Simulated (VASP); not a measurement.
VASP 6.6.1 run: AgF

INCAR

```
LWAVE = .FALSE.
LASPH = .TRUE.
SIGMA = 0.01
NSW = 0
ENCUT = 520
IBRION = -1
LMAXMIX = 4
EDIFF = 1E-7
NELM = 120
LDAUJ = 0 0
LDAUU = 8.0 0
LDAUL = 2 -1
NBANDS = 49
ISIF = 2
LCHARG = .FALSE.
PREC = Accurate
LDAU = .TRUE.
ISMEAR = -5
LREAL = .FALSE.
LDAUTYPE = 2
GGA = PE
```

KPOINTS

```
KPOINTS created by Atomic Simulation Environment
0
Gamma
8 8 8
0 0 0
```

POSCAR

```
Ag F
 1.0000000000000000
     0.0000000000000000    2.6741814775999999    2.7276651071000000
     2.6741814775999999    0.0000000000000000    2.7276651071000000
     2.6741814775999999    2.6741814775999999    0.0000000000000000
 Ag  F
   1   1
Cartesian
  0.0000000000000000  0.0000000000000000  0.0000000000000000
  1.3370907388000000  1.3370907388000000  1.3638325535500002
```

The recommended PBE PAW datasets give the neutral cell 18 valence electrons.

Command

```
mpirun -np 1 vasp_std
```

Task: Predict the outcome of this run.

Result: It converged. Results: gap between bands v and c on the k mesh 1.98 eV; least direct gap on the k mesh 1.98 eV; pressure 0.2 GPa. Band v is the last that the valence electrons fill when counted band by band, and c is the next.

OSZICAR

```
N       E                     dE             d eps       ncg     rms          rms(c)
DAV:   1     0.158833443332E+03    0.15883E+03   -0.65673E+03  5782   0.337E+02
DAV:   2     0.378165278610E+01   -0.15505E+03   -0.13470E+03  6600   0.138E+02
DAV:   3    -0.549231773515E+01   -0.92740E+01   -0.91722E+01  7191   0.324E+01
DAV:   4    -0.552413765852E+01   -0.31820E-01   -0.31813E-01  6731   0.190E+00
DAV:   5    -0.552423480648E+01   -0.97148E-04   -0.97145E-04  7124   0.106E-01    0.664E+00
DAV:   6    -0.476521749060E+01    0.75902E+00   -0.59934E-01  6657   0.682E+00    0.419E+00
DAV:   7    -0.476414463791E+01    0.10729E-02   -0.14286E-01  6747   0.151E+00    0.246E+00
DAV:   8    -0.477041470539E+01   -0.62701E-02   -0.42114E-02  6435   0.825E-01    0.221E-01
DAV:   9    -0.477131434960E+01   -0.89964E-03   -0.23126E-03  7051   0.170E-01    0.120E-01
DAV:  10    -0.477203928668E+01   -0.72494E-03   -0.29320E-04  6241   0.699E-02    0.338E-02
DAV:  11    -0.477201421463E+01    0.25072E-04   -0.13541E-05  6695   0.203E-02    0.171E-02
DAV:  12    -0.477202706924E+01   -0.12855E-04   -0.51030E-06  6422   0.121E-02    0.516E-03
DAV:  13    -0.477202669350E+01    0.37574E-06   -0.74046E-07  7146   0.577E-03    0.209E-03
DAV:  14    -0.477202670041E+01   -0.69115E-08   -0.73962E-08  6837   0.129E-03
   1 F= -.47720267E+01 E0= -.47720267E+01  d E =0.000000E+00
```

On sound settings PBE gives a gap of 0.10 eV on its mesh and a pressure of 1.8 GPa for the intended cell.

Time and hardware: the VASP run behind this (2 atoms in its input) took 77 s of wall time on one MPI rank of Intel Xeon Platinum 8488C. The host was shared, so the time is rough.
